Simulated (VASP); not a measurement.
Level of theory: rev-vdW-DF2, VASP's PBE PAW potentials (set 64) (plane waves; VASP).

VASP input:

### INCAR
```
! general
SYSTEM   = Mg2Ge
PREC     = Accurate
ENCUT    = 520
LREAL    = .False.
LASPH    = .True.

! electronic loop
EDIFF    = 1E-7
NELM     = 100
ALGO     = Normal
LMAXMIX  = 4

! smearing
ISMEAR   = 0
SIGMA    = 0.05

! functional
GGA      = MK
LUSE_VDW = .True.
AGGAC    = 0.0
PARAM1   = 0.1234568
PARAM2   = 0.7114
ZAB_VDW  = -1.8867

! ions
ISIF     = 2

! output
LWAVE    = .False.
LCHARG   = .False.
```

### POSCAR
```
Mg2Ge
6.2477950
  0.0000000000   0.4999999665   0.4999999665
  0.4999999665   0.0000000000   0.4999999665
  0.4999999665   0.4999999665   0.0000000000
Mg Ge
2 1
Direct
  0.2500000000   0.2500000000   0.2500000000
  0.7500000000   0.7500000000   0.7500000000
  0.0000000000   0.0000000000   0.0000000000
```

KPOINTS:
```
Automatic mesh
0
Gamma
6 6 6
0 0 0
```

POTCAR, in this order: Mg Ge_d (PBE.64 set). Program: vasp_std.

Output

File OSZICAR:
```
       N       E                     dE             d eps       ncg     rms          rms(c)
DAV:   1     0.849622318887E+02    0.84962E+02   -0.92898E+03   436   0.232E+03
DAV:   2     0.625123491996E+01   -0.78711E+02   -0.76163E+02   436   0.411E+02
DAV:   3    -0.321541531131E+01   -0.94667E+01   -0.92916E+01   511   0.101E+02
DAV:   4    -0.347294972019E+01   -0.25753E+00   -0.25745E+00   466   0.177E+01
DAV:   5    -0.347889068622E+01   -0.59410E-02   -0.59408E-02   548   0.285E+00    0.345E+00
DAV:   6    -0.302082617473E+01    0.45806E+00   -0.67471E-01   511   0.508E+00    0.180E+00
DAV:   7    -0.293278579932E+01    0.88040E-01   -0.32505E-01   496   0.393E+00    0.558E-01
DAV:   8    -0.293498718974E+01   -0.22014E-02   -0.19709E-02   506   0.248E+00    0.140E-01
DAV:   9    -0.293498223437E+01    0.49554E-05   -0.12674E-03   506   0.709E-01    0.250E-02
DAV:  10    -0.293499927019E+01   -0.17036E-04   -0.60913E-05   446   0.880E-02    0.106E-02
DAV:  11    -0.293500323621E+01   -0.39660E-05   -0.10226E-05   461   0.361E-02    0.249E-03
DAV:  12    -0.293500342462E+01   -0.18841E-06   -0.96740E-07   516   0.121E-02    0.111E-03
DAV:  13    -0.293500336117E+01    0.63450E-07   -0.89031E-08   347   0.301E-03
   1 F= -.29350034E+01 E0= -.29349378E+01  d E =-.131205E-03
```

OUTCAR:
```
------------------------ aborting loop because EDIFF is reached ----------------------------------------
  FORCE on cell =-STRESS in cart. coord.  units (eV):
  Direction    XX          YY          ZZ          XY          YZ          ZX
  --------------------------------------------------------------------------------------
  Total        1.3697181      1.3697181      1.3697181      0.0000000     -0.0000000     -0.0000000
  in kB       35.9932887     35.9932887     35.9932887      0.0000000     -0.0000000     -0.0000000
  external PRESSURE =      35.9932887 kB  Pullay stress =       0.0000000 kB
  volume of cell :       60.97
      direct lattice vectors                 reciprocal lattice vectors
     0.000000000  3.123897291  3.123897291    -0.160056479  0.160056479  0.160056479
     3.123897291  0.000000000  3.123897291     0.160056479 -0.160056479  0.160056479
     3.123897291  3.123897291  0.000000000     0.160056479  0.160056479 -0.160056479
  FREE ENERGIE OF THE ION-ELECTRON SYSTEM (eV)
  ---------------------------------------------------
  free  energy   TOTEN  =        -2.9350033612 eV

  energy  without entropy=       -2.9348721565  energy(sigma->0) =       -2.93493776
```
(Selected blocks of OUTCAR.)

### OUTCAR
```
 val. band max:        3.8672318626   @ k =   0.0000   0.0000   0.0000

 cond. band min:       4.0009147483   @ k =   0.5000   0.5000   0.0000


 Fermi energy:         3.9340728456

 k-point     1 :       0.0000    0.0000    0.0000
  band No.  band energies     occupation
      1     -19.7820      2.00000
      2     -19.7820      2.00000
      3     -19.7820      2.00000
      4     -19.7601      2.00000
      5     -19.7601      2.00000
      6      -6.1623      2.00000
      7       3.8672      1.94132
      8       3.8672      1.94132
      9       3.8672      1.94132
     10       5.2760      0.00000
     11       6.8699      0.00000
     12       6.8699      0.00000
     13       6.8699      0.00000

 k-point     2 :       0.1667    0.0000    0.0000
  band No.  band energies     occupation
      1     -19.7820      2.00000
      2     -19.7817      2.00000
      3     -19.7817      2.00000
      4     -19.7601      2.00000
      5     -19.7601      2.00000
      6      -5.9198      2.00000
      7       1.9389      2.00000
      8       3.6112      2.00000
      9       3.6112      2.00000
     10       5.7788      0.00000
     11       7.2853      0.00000
     12       7.2853      0.00000
     13       7.9289      0.00000

 k-point     3 :       0.3333    0.0000    0.0000
  band No.  band energies     occupation
      1     -19.7818      2.00000
      2     -19.7809      2.00000
      3     -19.7809      2.00000
      4     -19.7599      2.00000
      5     -19.7599      2.00000
      6      -5.2918      2.00000
      7      -0.1786      2.00000
      8       3.2537      2.00000
      9       3.2537      2.00000
     10       5.3500      0.00000
     11       7.0395      0.00000
     12       7.0395      0.00000
     13       9.1860      0.00000

 k-point     4 :       0.5000    0.0000    0.0000
  band No.  band energies     occupation
      1     -19.7818      2.00000
      2     -19.7806      2.00000
      3     -19.7806      2.00000
...
```

The compound is Mg2Ge in the antifluorite structure. This cell is one point of a volume scan, at 0.94 of the reference volume.
